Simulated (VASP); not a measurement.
Level of theory: rev-vdW-DF2, VASP's PBE PAW potentials (set 64) (plane waves; VASP).

VASP input:

POSCAR:
```
TlBr
1.0
  3.9722977221   0.0000000000   0.0000000000
  0.0000000000   3.9722977221   0.0000000000
  0.0000000000   0.0000000000   3.9722977221
Tl Br
1 1
Cart
  0.0000000000   0.0000000000   0.0000000000
  1.9861488610   1.9861488610   1.9861488610
```

### KPOINTS
```
k-points along high-symmetry lines
15
Line-mode
Reciprocal
  0.000000   0.000000   0.000000 ! GAMMA
  0.000000   0.500000   0.000000 ! X

  0.000000   0.500000   0.000000 ! X
  0.500000   0.500000   0.000000 ! M

  0.500000   0.500000   0.000000 ! M
  0.000000   0.000000   0.000000 ! GAMMA

  0.000000   0.000000   0.000000 ! GAMMA
  0.500000   0.500000   0.500000 ! R

  0.500000   0.500000   0.500000 ! R
  0.000000   0.500000   0.000000 ! X

  0.500000   0.500000   0.500000 ! R
  0.500000   0.500000   0.000000 ! M
```

### INCAR
```
SYSTEM = TlBr
PREC = Accurate
ENCUT = 520
EDIFF = 1E-7
NELM = 100
ALGO = Normal
LREAL = .FALSE.
LASPH = .TRUE.
ISMEAR = 0
SIGMA = 0.05
GGA = MK
PARAM1 = 0.1234568
PARAM2 = 0.7114
ZAB_VDW = -1.8867
LUSE_VDW = .TRUE.
AGGAC = 0.0
LMAXMIX = 4
LWAVE = .FALSE.
LCHARG = .FALSE.
LORBIT = 11
ICHARG = 11
```

POTCAR, in this order: Tl_d Br (PBE.64 set). Program: vasp_std. Read from the step before: CHGCAR.

Output of the run:

File OSZICAR:
```
       N       E                     dE             d eps       ncg     rms          rms(c)
DAV:   1     0.100408297944E+03    0.10041E+03   -0.99818E+03  2584   0.124E+03
DAV:   2     0.261290056190E+01   -0.97795E+02   -0.94725E+02  3126   0.249E+02
DAV:   3    -0.111680725095E+01   -0.37297E+01   -0.37252E+01  2772   0.428E+01
DAV:   4    -0.113850922999E+01   -0.21702E-01   -0.21700E-01  3018   0.390E+00
DAV:   5    -0.113871571938E+01   -0.20649E-03   -0.20649E-03  2898   0.379E-01
DAV:   6    -0.113871958456E+01   -0.38652E-05   -0.38652E-05  3024   0.501E-02
DAV:   7    -0.113871968356E+01   -0.98998E-07   -0.99021E-07  2946   0.760E-03
   1 F= -.11387197E+01 E0= -.11387197E+01  d E =-.116749E-14
```

OUTCAR:
```
 val. band max:        2.3048029029   @ k =   0.0000   0.5000   0.0000

 cond. band min:       4.1164238263   @ k =   0.0000   0.5000   0.0000



 k-point     1 :       0.0000    0.0000    0.0000
  band No.  band energies     occupation
      1     -11.4403      2.00000
      2      -7.7783      2.00000
      3      -7.7783      2.00000
      4      -7.5972      2.00000
      5      -7.5972      2.00000
      6      -7.5972      2.00000
      7      -2.4209      2.00000
      8       1.0089      2.00000
      9       1.0089      2.00000
     10       1.0089      2.00000
     11       9.3374      0.00000
     12       9.3374      0.00000
     13       9.4841      0.00000
     14       9.4841      0.00000

 k-point     2 :       0.0000    0.0357    0.0000
  band No.  band energies     occupation
      1     -11.4374      2.00000
      2      -7.7781      2.00000
      3      -7.7765      2.00000
      4      -7.5980      2.00000
      5      -7.5980      2.00000
      6      -7.5971      2.00000
      7      -2.4323      2.00000
      8       1.0147      2.00000
      9       1.0147      2.00000
     10       1.0152      2.00000
     11       9.0806      0.00000
     12       9.3453      0.00000
     13       9.4653      0.00000
     14       9.4653      0.00000

 k-point     3 :       0.0000    0.0714    0.0000
  band No.  band energies     occupation
      1     -11.4290      2.00000
      2      -7.7777      2.00000
      3      -7.7715      2.00000
      4      -7.6003      2.00000
      5      -7.6003      2.00000
      6      -7.5969      2.00000
      7      -2.4659      2.00000
      8       1.0318      2.00000
      9       1.0318      2.00000
     10       1.0345      2.00000
     11       8.7047      0.00000
     12       9.3691      0.00000
     13       9.4100      0.00000
     14       9.4100      0.00000

 k-point     4 :       0.0000    0.1071    0.0000
  band No.  band energies     occupation
      1     -11.4154      2.00000
...
```

The density is held fixed in this step, so its total energy and stress have no physical meaning. Unless said otherwise, spin-orbit coupling is left out, though it shifts the bands of the heavy elements here.

The compound is TlBr in the CsCl type structure. It was relaxed first.
